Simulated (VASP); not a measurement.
The cell holds one C (diamond) (111) slab, with vacuum along c, ions free to move until forces fall under 0.03 eV/Å, dipole correction on. The surface is the bare, unreconstructed 1×1 one, with a dangling bond on each outermost atom and no starting magnetic moments set; the real clean face rebuilds to a 2×1 structure of lower energy.

Given:

```yaml
crystal:
  lattice:
    - [2.51936, 0.00000, 0.00000]
    - [-1.25968, 2.18183, 0.00000]
    - [0.00000, 0.00000, 25.26805]
  atoms:
    - { symbol: C, position: [0.00000, 0.00000, 0.34207] }
    - { symbol: C, position: [0.33333, 0.66667, 0.33155] }
    - { symbol: C, position: [0.66667, 0.33333, 0.42815] }
    - { symbol: C, position: [0.00000, 0.00000, 0.40909] }
    - { symbol: C, position: [0.33333, 0.66667, 0.51004] }
    - { symbol: C, position: [0.66667, 0.33333, 0.48996] }
    - { symbol: C, position: [0.00000, 0.00000, 0.59091] }
    - { symbol: C, position: [0.33333, 0.66667, 0.57185] }
    - { symbol: C, position: [0.66667, 0.33333, 0.66845] }
    - { symbol: C, position: [0.00000, 0.00000, 0.65793] }
```

Computed with r2SCAN meta-GGA, VASP's PBE PAW potentials (set 64) (plane waves; VASP 6.6.1). Numerical set-up: 450 eV cut-off, 12×12×1 Γ-centred mesh, first-order Methfessel-Paxton smearing of 0.10 eV, potentials C.

Slab and bulk use different k-meshes, so the surface energy is good to a few per cent at best.

The surface energy comes out as 6.15 J/m^2, the work function comes out as 4.92 eV and the band gap (on the k-mesh) comes out as none (metal, semimetal or under 0.01 eV).

The cell is a thin slab with vacuum, built from C (diamond): (111) face.
